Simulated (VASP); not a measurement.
Given:

```
ScF3
1.0
    4.04112     0.00000     0.00000
    0.00000     4.04112     0.00000
    0.00000     0.00000     4.04112
Sc F
1 3
Direct
  0.00000   0.00000   0.00000
  0.50000   0.00000   0.00000
  0.00000   0.50000   0.00000
  0.00000   0.00000   0.50000
```

Method: r2SCAN meta-GGA, VASP's PBE PAW potentials (set 64) (plane waves; VASP). Run with 520 eV cut-off, 7×7×7 Γ-centred mesh, Gaussian smearing of 0.010 eV, potentials Sc_sv F.

### Question
Give the direction-averaged independent-particle dielectric function (no local fields, no excitons; fine structure carries the noise of the k-mesh).

### Answer

```tsv
ħω (eV)	ε₁	ε₂
0.00	2.11	0.00
0.30	2.11	0.00
0.70	2.11	0.00
1.10	2.12	0.00
1.50	2.13	0.00
1.90	2.14	0.00
2.30	2.15	0.00
2.70	2.17	0.00
3.10	2.20	0.00
3.50	2.23	0.00
3.90	2.27	0.00
4.30	2.31	0.00
4.70	2.36	0.00
5.10	2.43	0.00
5.50	2.52	0.00
5.90	2.63	0.00
6.30	2.79	0.00
6.70	3.04	0.00
7.10	3.49	0.00
7.50	4.28	1.55
7.80	3.65	4.53
8.20	2.73	5.60
8.60	1.36	0.88
9.00	1.94	0.69
9.40	2.00	1.56
9.80	2.45	1.54
10.20	2.37	3.23
10.60	1.22	3.22
11.00	0.59	1.35
11.40	0.00	1.11
11.80	0.46	1.23
12.20	0.54	0.36
12.60	0.77	2.11
13.00	0.72	0.68
13.40	1.08	0.08
13.80	1.11	0.34
14.20	0.87	1.12
14.60	1.04	0.85
15.00	0.80	0.49
15.40	1.07	0.62
```
ε₂ peaks at 7.8 eV (height 4.5), 8.2 eV (height 5.6), 9.3 eV (height 2.4), 10.5 eV (height 3.5), 10.9 eV (height 4.0), though such narrow peaks and their heights depend on the k-mesh; ε₁(0) averages 2.11, so the electronic refractive index below the gap tends to √2.11 = 1.45.

The structure comes from a measured ScF3 entry (Pm-3m) of the Crystallography Open Database, whose conditions weren't checked. It was relaxed first.
